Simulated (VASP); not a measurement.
# Al₂Co₆O: nudged elastic band

Al₂Co₆O, defect, 9 atoms in the cell. PBE, nudged elastic band; PAW potentials Co, Al, O (PBE set).

Path: an interstitial O atom hops to the next site of its kind; Moving images: 3.

## Input

INCAR.step1:
```
SYSTEM = Al2Co6O
PREC = Normal ; ENCUT = 400
EDIFF = 1E-6 ; ISMEAR = 1
SIGMA = 0.1 ; LREAL = .FALSE.
LASPH = .TRUE. ; NELM = 100
ALGO = Normal ; LWAVE = .FALSE.
LCHARG = .FALSE. ; ISPIN = 2
MAGMOM = 2 2 2 2 2 2 0 0 0 ; LMAXMIX = 4
IBRION = 2 ; NSW = 100
ISIF = 2 ; EDIFFG = -0.02
POTIM = 0.5 ; KPAR = 6
```

INCAR.step3, as INCAR.step1 but for:
```
- IBRION = 2
- ISIF = 2
- EDIFFG = -0.02
- POTIM = 0.5
- KPAR = 6
+ IBRION = 1
+ POTIM = 0.3
+ EDIFFG = -0.05
+ SPRING = -5
+ IMAGES = 3
+ KPAR = 2
```

KPOINTS:
```
k-points
0
Gamma
  5 5 5
```

00/POSCAR:
```
Al2Co6O
1.0
    0.0000000000      3.5749480000      3.5749480000
    3.5749480000      0.0000000000      3.5749480000
    3.5749480000      3.5749480000      0.0000000000
Co Al O
6 2 1
Direct
    0.5166773694      0.9833226306      0.0166773694
    0.9833226306      0.5166773694      0.4833226306
    0.9833226306      0.5166773694      0.0166773694
    0.5166773694      0.9833226306      0.4833226306
    0.0000000000      1.0000000000      0.5000000000
    0.5000000000      0.5000000000      0.0000000000
    0.9901920474      0.9901920474      0.0098079526
    0.5098079526      0.5098079526      0.4901920474
    0.2500000000      0.2500000000      0.7500000000
```

01/POSCAR:
```
Al2Co6O
1.0
    0.0000000000      3.5749480000      3.5749480000
    3.5749480000      0.0000000000      3.5749480000
    3.5749480000      3.5749480000      0.0000000000
Co Al O
6 2 1
Direct
    0.5037547794      0.9491854070      0.0508145936
    0.9797001014      0.5136175360      0.4863824636
    0.9644446315      0.5161083829      0.0160218278
    0.4965748420      0.9839781602      0.4838916291
   -0.0106215684      0.9938300775      0.4937972002
    0.4770057093      0.5062027991      0.0061699232
    0.9820004556      0.9934625364      0.0065374640
    0.5011307860      0.5440595528      0.4559404465
    0.3560096106      0.2495556247      0.7504443753
```

02/POSCAR:
```
Al2Co6O
1.0
    0.0000000000      3.5749480000      3.5749480000
    3.5749480000      0.0000000000      3.5749480000
    3.5749480000      3.5749480000      0.0000000000
Co Al O
6 2 1
Direct
    0.4739229896      0.9324982617      0.0675017410
    0.9729404859      0.5153552343      0.4846447641
    0.9596995441      0.5104916617      0.0105204205
    0.4807116248      0.9894795378      0.4895083799
   -0.0150908592      0.9893558837      0.4891576774
    0.4634227020      0.5108423197      0.0106441194
    0.9680285446      0.9916221408      0.0083778610
    0.4737531601      0.5606939904      0.4393060068
    0.4726096265      0.2496610175      0.7503389824
```

03/POSCAR:
```
Al2Co6O
1.0
    0.0000000000      3.5749480000      3.5749480000
    3.5749480000      0.0000000000      3.5749480000
    3.5749480000      3.5749480000      0.0000000000
Co Al O
6 2 1
Direct
    0.4410355294      0.9491411324      0.0508588460
    0.9648719358      0.5136194460      0.4863805750
    0.9550833214      0.5061740904      0.0061615851
    0.4674185288      0.9938384018      0.4938259707
   -0.0199834187      0.9839703982      0.4838626073
    0.4478496327      0.5161374091      0.0160295699
    0.9616227101      0.9934584900      0.0065415359
    0.4436447565      0.5441068611      0.4558931104
    0.5884569221      0.2495537844      0.7504461864
```

04/POSCAR:
```
Al2Co6O
1.0
    0.0000000000      3.5749480000      3.5749480000
    3.5749480000      0.0000000000      3.5749480000
    3.5749480000      3.5749480000      0.0000000000
Co Al O
6 2 1
Direct
    0.4277669979      0.9833225535      0.0166774465
    0.9611218909      0.5166774465      0.4833225535
    0.9444444444      0.5000000000      0.0000000000
    0.4444444444      1.0000000000      0.5000000000
   -0.0388781091      0.9833225535      0.4833225535
    0.4277669979      0.5166774465      0.0166774465
    0.9542522828      0.9901921617      0.0098078383
    0.4346366061      0.5098078383      0.4901921617
    0.6944444444      0.2500000000      0.7500000000
```

POSCAR.step1:
```
Al2Co6O
1.0
    0.0000000000      3.5749480000      3.5749480000
    3.5749480000      0.0000000000      3.5749480000
    3.5749480000      3.5749480000      0.0000000000
Co Al O
6 2 1
Direct
    0.5000000000      0.0000000000      0.0000000000
    0.0000000000      0.5000000000      0.5000000000
    0.0000000000      0.5000000000      0.0000000000
    0.5000000000      0.0000000000      0.5000000000
    0.0000000000      0.0000000000      0.5000000000
    0.5000000000      0.5000000000      0.0000000000
    0.0000000000      0.0000000000      0.0000000000
    0.5000000000      0.5000000000      0.5000000000
    0.2500000000      0.2500000000     -0.2500000000
```

POSCAR.step2:
```
Al2Co6O
1.0
    0.0000000000      3.5749480000      3.5749480000
    3.5749480000      0.0000000000      3.5749480000
    3.5749480000      3.5749480000      0.0000000000
Co Al O
6 2 1
Direct
    0.5000000000      0.0000000000      0.0000000000
    0.0000000000      0.5000000000      0.5000000000
    0.0000000000      0.5000000000      0.0000000000
    0.5000000000      0.0000000000      0.5000000000
    0.0000000000      0.0000000000      0.5000000000
    0.5000000000      0.5000000000      0.0000000000
    0.0000000000      0.0000000000      0.0000000000
    0.5000000000      0.5000000000      0.5000000000
   -0.2500000000      0.2500000000     -0.2500000000
```

Commands (each step's output is kept before the next begins):
```
cat potpaw_PBE.64/Co/POTCAR potpaw_PBE.64/Al/POTCAR potpaw_PBE.64/O/POTCAR > POTCAR
cp INCAR.step1 INCAR
cp POSCAR.step1 POSCAR
mpirun -np 6 vasp_std > vasp.out
cp POSCAR.step2 POSCAR
mpirun -np 6 vasp_std > vasp.out
# 00 and 04 hold the relaxed ends, the second shifted as a whole so that the mean position stays; the images between are interpolated (pair-distance (IDPP))
cp INCAR.step3 INCAR
mpirun -np 6 vasp_std > vasp.out
```

## Result

- Barrier (eV): 3.308
- Barrier of the reverse step (eV): 3.308
- Energy of the second end over the first (eV): 0.000
- Top of the path (share of its length): 0.50
- Length of the path (Å): 3.01
- Steps of the band: 47
- Ionic steps, all stages: 63
- Electronic steps, all stages: 1399

Energy along the relaxed band:

| Image | Distance along the path (Å) | Energy above the first end (eV) | Slope along the path (eV/Å) | Largest force across the path (eV/Å) |
|---|---|---|---|---|
| 0 | 0.000 | 0.000 | relaxed end |  |
| 1 | 0.753 | 1.204 | 3.077 | 0.030 |
| 2 | 1.503 | 3.308 | -0.000 | 0.042 |
| 3 | 2.254 | 1.206 | -3.037 | 0.030 |
| 4 | 3.009 | -0.000 | relaxed end |  |

The two ends have the same energy within 0.01 eV.

Limits: the cell holds 9 atoms, so the vacancy or interstitial meets its own images and the barrier isn't that of a lone defect.

VASP 6.6.1 took 1600 s on 6 cores (Intel Xeon 6975P-C (Granite Rapids)), a shared host.
